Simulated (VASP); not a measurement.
Input:

```cif
data_Pb4Te4
_chemical_formula_sum 'Te4 Pb4'
_space_group_name_H-M_alt 'Fm-3m'
_space_group_IT_number 225
_space_group_name_Hall '-F 4 2 3'
_cell_length_a 6.44128
_cell_length_b 6.44128
_cell_length_c 6.44128
_cell_angle_alpha 90.000
_cell_angle_beta 90.000
_cell_angle_gamma 90.000
loop_
_atom_site_label
_atom_site_type_symbol
_atom_site_symmetry_multiplicity
_atom_site_Wyckoff_symbol
_atom_site_fract_x
_atom_site_fract_y
_atom_site_fract_z
_atom_site_occupancy
Te1 Te 4 b 0.50000 0.50000 0.50000 1
Pb1 Pb 4 a 0.00000 0.00000 0.00000 1
```
(The calculation used a cell of 2 atoms; values per cell refer to that cell.)

These are PBEsol GGA, VASP's PBE PAW potentials (set 64) (plane waves; VASP) values and carry that method's errors. Run with 480 eV cut-off, 8×8×8 Γ-centred mesh, Gaussian smearing of 0.050 eV, potentials Te Pb_d.

Each relaxation starts from this cell; other phases were not tried. Spin–orbit coupling was left out. In PbTe it shifts the band edges strongly, so the gaps here, and whether the gap stays open under pressure, hold only without it.

### Question
The cell is relaxed at 5 GPa. What happens?

### Answer
The volume per atom goes from 33.41 to 30.55 Å³ (-8.5 %), and the cell becomes a = b = c = 6.2522 Å, α = β = γ = 90.00°, space group Fm-3m. The gap on the mesh goes from 0.65 to 0.43 eV.

### Question
The cell is relaxed at 20 GPa. What happens?

### Answer
The volume per atom goes from 33.41 to 25.96 Å³ (-22.3 %), and the cell becomes a = 5.9218 Å, b = 5.9218 Å, c = 5.9218 Å, α = 90.00°, β = 90.00°, γ = 90.00°, space group Fm-3m. The gap on the mesh goes from 0.65 to 0.11 eV.

Failed runs are left out, and for metals the shear rows, which the mesh's noise covers.

The compound is PbTe in the rock salt structure.
